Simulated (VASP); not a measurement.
Computed with LDA (Ceperley-Alder, Perdew-Zunger), VASP's LDA PAW potentials (set 64) (plane waves; VASP).

VASP ran on this input.

File KPOINTS:
```
Automatic
0
G
3 3 3
```

File POSCAR:
```
RuCl3
1
    5.9993410000     0.0000000000     0.0000000000
   -2.9996700000     5.1955810000     0.0000000000
    0.0000000000     0.0000000000    19.7182850000
Ru Cl
6 18
Direct
  0.5555100000   0.1110200000   0.1666670000
  0.8889800000   0.4444900000   0.5000000000
  0.5555100000   0.4444900000   0.8333330000
  0.2220800000   0.4441600000   0.1666670000
  0.5558400000   0.7779200000   0.5000000000
  0.2220800000   0.7779200000   0.8333330000
  0.5359900000   0.7584300000   0.7661300000
  0.2415700000   0.7775600000   0.0994630000
  0.2224400000   0.4640100000   0.4327970000
  0.2415700000   0.4640100000   0.9005370000
  0.2224400000   0.7584300000   0.5672030000
  0.5359900000   0.7775600000   0.2338700000
  0.8887000000   0.7582400000   0.9006500000
  0.2417600000   0.1304600000   0.2339830000
  0.8695400000   0.1113000000   0.5673170000
  0.2417600000   0.1113000000   0.7660170000
  0.8695400000   0.7582400000   0.4326830000
  0.8887000000   0.1304600000   0.0993500000
  0.5357400000   0.1111600000   0.9006400000
  0.8888400000   0.4245800000   0.2339730000
  0.5754200000   0.4642600000   0.5673070000
  0.8888400000   0.4642600000   0.7660270000
  0.5754200000   0.1111600000   0.4326930000
  0.5357400000   0.4245800000   0.0993600000
```

INCAR:
```
ALGO = Normal
EDIFF = 1E-6
ENCUT = 180
ISIF = 2
ISMEAR = -1
LASPH = .True.
LCHARG = .False.
LMAXMIX = 4
LREAL = Auto
LWAVE = .False.
NELM = 100
PREC = Accurate
SIGMA = 0.136
SYSTEM = RuCl3
```

POTCAR, in this order: Ru_pv Cl (LDA.64 set). Program: vasp_std.

The run wrote:

**OUTCAR**
```
 ion  position               nearest neighbor table
   1  0.556  0.111  0.167-  20 2.35  24 2.35  12 2.35   8 2.35  14 2.35  18 2.35
   2  0.889  0.444  0.500-  23 2.35  21 2.35  11 2.35   9 2.35  15 2.35  17 2.35
   3  0.556  0.444  0.833-  22 2.35  19 2.35   7 2.35  10 2.35  16 2.35  13 2.35
   4  0.222  0.444  0.167-  12 2.35   8 2.35  20 2.35  24 2.35  14 2.35  18 2.35
   5  0.556  0.778  0.500-   9 2.35  11 2.35  23 2.35  21 2.35  15 2.35  17 2.35
   6  0.222  0.778  0.833-   7 2.35  10 2.35  22 2.35  19 2.35  16 2.35  13 2.35
   7  0.536  0.758  0.766-   6 2.35   3 2.35
   8  0.242  0.778  0.099-   4 2.35   1 2.35
   9  0.222  0.464  0.433-   5 2.35   2 2.35
  10  0.242  0.464  0.901-   6 2.35   3 2.35
  11  0.222  0.758  0.567-   5 2.35   2 2.35
  12  0.536  0.778  0.234-   4 2.35   1 2.35
  13  0.889  0.758  0.901-   3 2.35   6 2.35
  14  0.242  0.130  0.234-   1 2.35   4 2.35
  15  0.870  0.111  0.567-   2 2.35   5 2.35
  16  0.242  0.111  0.766-   3 2.35   6 2.35
  17  0.870  0.758  0.433-   2 2.35   5 2.35
  18  0.889  0.130  0.099-   1 2.35   4 2.35
  19  0.536  0.111  0.901-   6 2.35   3 2.35
  20  0.889  0.425  0.234-   4 2.35   1 2.35
  21  0.575  0.464  0.567-   5 2.35   2 2.35
  22  0.889  0.464  0.766-   6 2.35   3 2.35
  23  0.575  0.111  0.433-   5 2.35   2 2.35
  24  0.536  0.425  0.099-   4 2.35   1 2.35
...
```

**OSZICAR**
```
       N       E                     dE             d eps       ncg     rms          rms(c)
DAV:   1     0.101239155047E+04    0.10124E+04   -0.66621E+04  2100   0.669E+02
DAV:   2    -0.461295045807E+02   -0.10585E+04   -0.10224E+04  2232   0.233E+02
DAV:   3    -0.118292387686E+03   -0.72163E+02   -0.70739E+02  1912   0.608E+01
DAV:   4    -0.119885957548E+03   -0.15936E+01   -0.15893E+01  2008   0.931E+00
DAV:   5    -0.119925802655E+03   -0.39845E-01   -0.39821E-01  2072   0.134E+00    0.765E+01
DAV:   6    -0.114650302822E+03    0.52755E+01   -0.36885E+01  1846   0.223E+01    0.393E+01
DAV:   7    -0.115858657586E+03   -0.12084E+01   -0.24054E+01  1834   0.217E+01    0.239E+01
DAV:   8    -0.112708867001E+03    0.31498E+01   -0.68787E+00  1846   0.102E+01    0.234E+00
DAV:   9    -0.112664759494E+03    0.44108E-01   -0.75736E-01  1882   0.254E+00    0.174E+00
DAV:  10    -0.112696773110E+03   -0.32014E-01   -0.13339E-01  1830   0.167E+00    0.220E+00
DAV:  11    -0.112656437220E+03    0.40336E-01   -0.65683E-02  1830   0.107E+00    0.329E-01
DAV:  12    -0.112656333076E+03    0.10414E-03   -0.34167E-03  1848   0.213E-01    0.118E-01
DAV:  13    -0.112656380660E+03   -0.47584E-04   -0.39464E-04  1938   0.652E-02    0.515E-02
DAV:  14    -0.112656394274E+03   -0.13614E-04   -0.57617E-05  1966   0.293E-02    0.133E-02
DAV:  15    -0.112656395673E+03   -0.13989E-05   -0.64543E-06  1648   0.893E-03    0.752E-03
DAV:  16    -0.112656395678E+03   -0.53806E-08   -0.44646E-07   990   0.186E-03
   1 F= -.11265640E+03 E0= -.11186617E+03  d E =-.158046E+01
```

File OUTCAR:
```
------------------------ aborting loop because EDIFF is reached ----------------------------------------
  FORCE on cell =-STRESS in cart. coord.  units (eV):
  Direction    XX          YY          ZZ          XY          YZ          ZX
  --------------------------------------------------------------------------------------
  Total     -189.8325263   -189.8324742   -188.1494465     -0.0000183      0.0000000      0.0000000
  in kB     -494.8509434   -494.8508078   -490.4635308     -0.0000476      0.0000000      0.0000000
  external PRESSURE =    -493.3884273 kB  Pullay stress =       0.0000000 kB
  volume of cell :      614.62
      direct lattice vectors                 reciprocal lattice vectors
     5.999341000  0.000000000  0.000000000     0.166684974  0.096235612  0.000000000
    -2.999670000  5.195581000  0.000000000     0.000000000  0.192471256  0.000000000
     0.000000000  0.000000000 19.718285000     0.000000000  0.000000000  0.050714350
 POSITION                                       TOTAL-FORCE (eV/Angst)
 -----------------------------------------------------------------------------------
      2.99967      0.57681      3.28639        -0.000000     -0.000453     -0.000000
      3.99997      2.30938      9.85914         0.000392      0.000227     -0.000000
      1.99937      2.30938     16.43190        -0.000392      0.000227     -0.000000
      0.00000      2.30767      3.28639        -0.000000     -0.005713     -0.000000
      1.00117      4.04175      9.85914         0.004948      0.002857     -0.000000
     -1.00117      4.04175     16.43190        -0.004948      0.002857     -0.000000
      0.94055      3.94048     15.10677        -0.195299     -0.340971      0.608699
     -0.88316      4.03988      1.96124         0.392939      0.001352      0.608699
     -0.05738      2.41080      8.53401        -0.197641      0.339619      0.608699
      0.05738      2.41080     17.75705         0.197641      0.339619     -0.608699
     -0.94055      3.94048     11.18427         0.195299     -0.340971     -0.608699
      0.88316      4.03988      4.61152        -0.392939      0.001352     -0.608699
      3.05714      3.93950     17.75927         0.200005     -0.341752     -0.624531
      1.05906      0.67782      4.61374         0.195964      0.344085     -0.624531
      4.88280      0.57827     11.18652        -0.395969     -0.002333     -0.624531
      1.11654      0.57827     15.10454         0.395969     -0.002333      0.624531
      2.94220      3.93950      8.53177        -0.200005     -0.341752      0.624531
      4.94028      0.67782      1.95901        -0.195964      0.344085      0.624531
      2.88064      0.57754     17.75908        -0.391230      0.000303     -0.611955
      4.05885      2.20594      4.61355         0.195353     -0.338966     -0.611955
      2.05951      2.41210     11.18632         0.195877      0.338664     -0.611955
      3.93983      2.41210     15.10474        -0.195877      0.338664      0.611955
      3.11870      0.57754      8.53196         0.391230      0.000303      0.611955
      1.94049      2.20594      1.95921        -0.195353     -0.338966      0.611955
 -----------------------------------------------------------------------------------
    total drift:                               -0.043300     -0.047275      0.085916
  FREE ENERGIE OF THE ION-ELECTRON SYSTEM (eV)
  ---------------------------------------------------
  free  energy   TOTEN  =      -112.6563956784 eV

  energy  without entropy=     -111.0759384821  energy(sigma->0) =     -111.86616708
```
(Selected blocks of OUTCAR.)

The cut-off of 180 eV is too low for this compound: most of the large negative pressure is a Pulay error, which pulls relaxed volumes low, and the energy and forces aren't converged either.

The run is not spin-polarized and leaves out spin–orbit coupling, though the Ru³⁺ ions in RuCl3 carry magnetic moments, so this is not the magnetic ground state.

The structure comes from a computed database's RuCl3 entry; how it stands against other phases isn't given here. The cell was not relaxed at this level. The k-mesh is coarse (spacing up to 0.40 per Å, 2π included), so the numbers may not be converged in it.
